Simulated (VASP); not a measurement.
Calculation: PBEsol GGA, VASP's PBE PAW potentials (set 64) (plane waves; VASP 6.6.1).

The input files of a VASP run:

INCAR:
```
SYSTEM = SnSe
PREC = Accurate; ENCUT = 300; LREAL = F
LASPH = T
EDIFF = 1E-6; NELM = 100; ALGO = Normal
LMAXMIX = 4
ISMEAR = -1; SIGMA = 0.02
GGA = PS
ISIF = 2
LWAVE = F; LCHARG = F
```

**POSCAR**
```
SnSe
6.1237920
  0.3340998519  -0.9425377283   0.0000000000
  0.3340998519   0.9425377283   0.0000000000
  0.0000000000   0.0000000000   0.6665223117
Sn Se
2 2
Cartesian
  0.3340998519   0.6999096662   0.1666305779
  0.3340998519  -0.6999096662   0.4998917337
  0.3340998519   0.2765971217   0.1666305779
  0.3340998519  -0.2765971217   0.4998917337
```

KPOINTS:
```
Automatic mesh
0
Gamma
5 5 5
0 0 0
```

POTCAR, in this order: Sn_d Se (PBE.64 set). Program: vasp_std.

The run wrote:

**OSZICAR**
```
       N       E                     dE             d eps       ncg     rms          rms(c)
DAV:   1     0.290865684281E+03    0.29087E+03   -0.15020E+04  1304   0.160E+03
DAV:   2     0.133578215473E+02   -0.27751E+03   -0.27429E+03  1424   0.406E+02
DAV:   3    -0.171800932385E+02   -0.30538E+02   -0.30209E+02  1608   0.138E+02
DAV:   4    -0.179972290047E+02   -0.81714E+00   -0.81679E+00  1504   0.261E+01
DAV:   5    -0.180175265326E+02   -0.20298E-01   -0.20297E-01  1776   0.384E+00    0.534E+00
DAV:   6    -0.177417939936E+02    0.27573E+00   -0.70679E-01  1696   0.561E+00    0.338E+00
DAV:   7    -0.177222646910E+02    0.19529E-01   -0.23213E-01  1768   0.261E+00    0.110E+00
DAV:   8    -0.177194003984E+02    0.28643E-02   -0.29227E-02  1600   0.133E+00    0.219E-01
DAV:   9    -0.177193147359E+02    0.85663E-04   -0.27770E-03  1624   0.412E-01    0.714E-02
DAV:  10    -0.177193222780E+02   -0.75421E-05   -0.21200E-04  1672   0.101E-01    0.367E-02
DAV:  11    -0.177193234971E+02   -0.12191E-05   -0.71503E-05  1792   0.597E-02    0.806E-03
DAV:  12    -0.177193218571E+02    0.16400E-05   -0.80513E-06  1336   0.186E-02    0.305E-03
DAV:  13    -0.177193218930E+02   -0.35890E-07   -0.82400E-07   912   0.719E-03
   1 F= -.17719322E+02 E0= -.17719259E+02  d E =-.126019E-03
```

OUTCAR:
```
------------------------ aborting loop because EDIFF is reached ----------------------------------------
  FORCE on cell =-STRESS in cart. coord.  units (eV):
  Direction    XX          YY          ZZ          XY          YZ          ZX
  --------------------------------------------------------------------------------------
  Total        3.6070856      3.9671564      3.3921220      0.0000000     -0.0000000      0.0000000
  in kB       59.9495631     65.9339205     56.3768808      0.0000000     -0.0000000      0.0000000
  external PRESSURE =      60.7534548 kB  Pullay stress =       0.0000000 kB
  volume of cell :       96.40
      direct lattice vectors                 reciprocal lattice vectors
     2.045958000 -5.771905000  0.000000000     0.244384293 -0.086626512  0.000000000
     2.045958000  5.771905000  0.000000000     0.244384293  0.086626512  0.000000000
     0.000000000  0.000000000  4.081644000     0.000000000  0.000000000  0.244999319
 POSITION                                       TOTAL-FORCE (eV/Angst)
 -----------------------------------------------------------------------------------
      2.04596      4.28610      1.02041         0.000000      1.007411     -0.000000
      2.04596     -4.28610      3.06123         0.000000     -1.007411      0.000000
      2.04596      1.69382      1.02041         0.000000     -0.798838     -0.000000
      2.04596     -1.69382      3.06123         0.000000      0.798838     -0.000000
 -----------------------------------------------------------------------------------
    total drift:                               -0.000000     -0.000000      0.000000
  FREE ENERGIE OF THE ION-ELECTRON SYSTEM (eV)
  ---------------------------------------------------
  free  energy   TOTEN  =       -17.7193218930 eV

  energy  without entropy=      -17.7191958739  energy(sigma->0) =      -17.71925888
```
(Selected blocks of OUTCAR.)

### OUTCAR
```
 val. band max:        6.7362643332   @ k =   0.4000   0.2000   0.0000

 cond. band min:       6.9092778753   @ k =   0.4000   0.4000   0.0000


 Fermi energy:         6.8298018773

 k-point     1 :       0.0000    0.0000    0.0000
  band No.  band energies     occupation
      1     -14.7512      2.00000
      2     -14.7331      2.00000
      3     -14.7308      2.00000
      4     -14.7251      2.00000
      5     -14.7223      2.00000
      6     -14.7001      2.00000
      7     -14.6945      2.00000
      8     -14.6723      2.00000
      9     -14.6656      2.00000
     10     -14.6339      2.00000
     11      -8.1181      2.00000
     12      -6.1391      2.00000
     13       0.2301      2.00000
     14       0.7451      2.00000
     15       1.6495      2.00000
     16       2.4727      2.00000
     17       2.8166      2.00000
     18       3.8887      2.00000
     19       4.4936      2.00000
     20       6.0460      2.00000
     21       9.5945      0.00000
     22      10.7538      0.00000
     23      10.8674      0.00000
     24      11.6876      0.00000

 k-point     2 :       0.2000    0.0000    0.0000
  band No.  band energies     occupation
      1     -14.7449      2.00000
      2     -14.7313      2.00000
      3     -14.7287      2.00000
      4     -14.7277      2.00000
      5     -14.7190      2.00000
      6     -14.6967      2.00000
      7     -14.6954      2.00000
      8     -14.6757      2.00000
      9     -14.6657      2.00000
     10     -14.6363      2.00000
     11      -7.8581      2.00000
     12      -6.1855      2.00000
     13      -0.7266      2.00000
     14       0.2967      2.00000
     15       1.3131      2.00000
     16       2.8544      2.00000
     17       3.5187      2.00000
     18       4.6754      2.00000
     19       5.2793      2.00000
     20       5.9466      2.00000
     21       8.7446      0.00000
     22       9.8457      0.00000
     23      10.3467      0.00000
     24      10.7691      0.00000
...
```

At this cut-off the stress carries a Pulay error, which pulls relaxed volumes low. Unless said otherwise, spin-orbit coupling is left out, though it shifts the bands of the heavy elements here.

The structure comes from a computed database's SnSe entry (Cmcm); how it stands against other phases isn't given here. The cell was not relaxed at this level, and its volume differs by -5.9 % from the start's.
